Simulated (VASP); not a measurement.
All values below come from PBE GGA with D3 dispersion (Becke-Johnson damping), VASP's PBE PAW potentials (set 64) (plane waves; VASP).

Input for VASP

INCAR:
```
ALGO = Normal
EDIFF = 1E-6
EDIFFG = -0.02
ENCUT = 520
GGA = PE
IBRION = 2
ISIF = 3
ISMEAR = 0
IVDW = 12
LASPH = .TRUE.
LCHARG = .FALSE.
LREAL = .FALSE.
LWAVE = .FALSE.
NELM = 100
NSW = 60
PREC = Accurate
SIGMA = 0.05
SYSTEM = Na2S
```

**POSCAR**
```
Na2S
1
    0.0000000000     3.2078856342     3.2078856342
    3.2078856342     0.0000000000     3.2078856342
    3.2078856342     3.2078856342     0.0000000000
Na S
2 1
Direct
  0.2500000000   0.2500000000   0.2500000000
  0.7500000000   0.7500000000   0.7500000000
  0.0000000000   0.0000000000   0.0000000000
```

KPOINTS:
```
K-points
0
gamma
6 6 6
0 0 0
```

POTCAR, in this order: Na_pv S (PBE.64 set). Program: vasp_std.

Q: Estimate the energy per atom (σ→0), dispersion energy, volume per atom, band gap (on the k-mesh).

A: 
The energy per atom (σ→0) is -343.9 kJ/mol of atoms. The dispersion energy comes out as -0.743 eV and the band gap (on the k-mesh) is 2.65 eV. The volume per atom comes out as 22.19 Å³/atom.

File OSZICAR:
```
...
       N       E                     dE             d eps       ncg     rms          rms(c)
DAV:   1    -0.995666651729E+01   -0.14428E-01   -0.18710E-01   544   0.772E+00    0.590E-01
DAV:   2    -0.995107333436E+01    0.55932E-02   -0.88857E-03   544   0.120E+00    0.269E-01
DAV:   3    -0.994973753359E+01    0.13358E-02   -0.23745E-03   526   0.701E-01    0.116E-01
DAV:   4    -0.994959751593E+01    0.14002E-03   -0.86521E-05   496   0.828E-02    0.507E-02
DAV:   5    -0.994957184313E+01    0.25673E-04   -0.43589E-06   478   0.242E-02    0.186E-02
DAV:   6    -0.994957099866E+01    0.84447E-06   -0.53527E-07   230   0.137E-02
   2 F= -.10692558E+02 E0= -.10692558E+02  d E =-.905782E-03
```

The compound is Na2S in the antifluorite structure. This run relaxes it. Symmetry was kept, so distortions that lower it aren't found. The start is the result of an earlier pass.
